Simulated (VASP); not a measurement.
```xyz
2
Lattice="3.6306 -2.1059 -0.0783 3.6306 2.1059 -0.0783 2.4838 0.0000 3.3842" Properties=species:S:1:pos:R:3 pbc="T T T"
Sb     2.4318     0.0000     0.8054
Sb     7.3131     0.0000     2.4221
```

Computed with PBE GGA, VASP's PBE PAW potentials (set 64) (plane waves; VASP). Run with 500 eV cut-off, 11×11×11 Γ-centred mesh, first-order Methfessel-Paxton smearing of 0.10 eV, potentials Sb.

Energy and stress use the plane-wave basis of the starting cell.

Task: The ions, cell shape and volume at an external pressure of 20.0 GPa are relaxed. Give the cell that the relaxation ends in.

Result: 
```xyz
2
Lattice="3.5177 -2.0516 -0.0828 3.5177 2.0516 -0.0828 2.4004 0.0000 3.2906" Properties=species:S:1:pos:R:3 pbc="T T T"
Sb     2.3575     0.0000     0.7808
Sb     7.0782     0.0000     2.3443
```
Space group R-3m (166), at a tolerance of 0.03 Å.

Task: How do energy and volume change from the first to the last step?

Result: The energy (σ→0) changes by +192.9 meV/atom and the volume by -8.1 %, in 9 ionic steps.

This is Sb started from the A7 structure, in a cell already compressed to about 10 GPa, so the changes in energy and volume aren't counted from zero pressure. In both cells shown the atomic layers are almost evenly spaced, so the pairing of layers that marks A7 is all but gone. At 20 GPa real antimony takes a different structure (an incommensurate host-guest one), so this cell is a hypothetical phase there. This run relaxes it under an external pressure of 20 GPa. Symmetry was kept, so distortions that lower it aren't found.
